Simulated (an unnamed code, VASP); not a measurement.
**Two plane-wave programs on AlGaTe2**

```
Al Ga Te
1.0
     0.00000    6.22117    0.00000
     6.22117    0.00000    0.00000
     3.11058    3.11058   -5.84469
Al Ga Te
2 2 4
Direct
  0.50000 0.50000 0.00000
  0.25000 0.75000 0.50000
  0.00000 0.00000 0.00000
  0.75000 0.25000 0.50000
  0.37500 0.38500 0.75000
  0.61500 0.12500 0.25000
  0.87500 0.86500 0.75000
  0.13500 0.62500 0.25000
```

The cell was built by a generator and needn't be a form met in nature.

Alike in both runs: task single point; functional LDA; k mesh 4 × 4 × 4; no spin polarisation.

```csv
,VASP,unnamed code
version,VASP 6.6.1,unnamed code
potentials or method,"VASP PAW LDA potentials, release 64 (Al, Ga_d, Te)",PAW plane waves
plane-wave cutoff (eV),520,500
occupations,"fermi-dirac, width 0.1 eV",fermi-dirac
valence electrons in the cell,56,96
```

VASP gave:

- gap on the k mesh at the Fermi level (eV): none
- pressure (GPa): 6.0
- largest component of the traceless stress (GPa): 1.76
- rms of the force components (eV/Å): 0.315

**Question.** What did the unnamed code give for the same quantities?

**Answer.** gap on the k mesh at the Fermi level (eV): none; pressure (GPa): 5.9; largest component of the traceless stress (GPa): 1.76; rms of the force components (eV/Å): 0.325.

Atom by atom the forces differ by 0.010 eV/Å (rms over components). A gap of «none» marks a metal or a gap that the smearing closes. The two sets of potentials don't hold the same shells in valence.

Spin-orbit coupling is left out, which matters for the levels of Te.
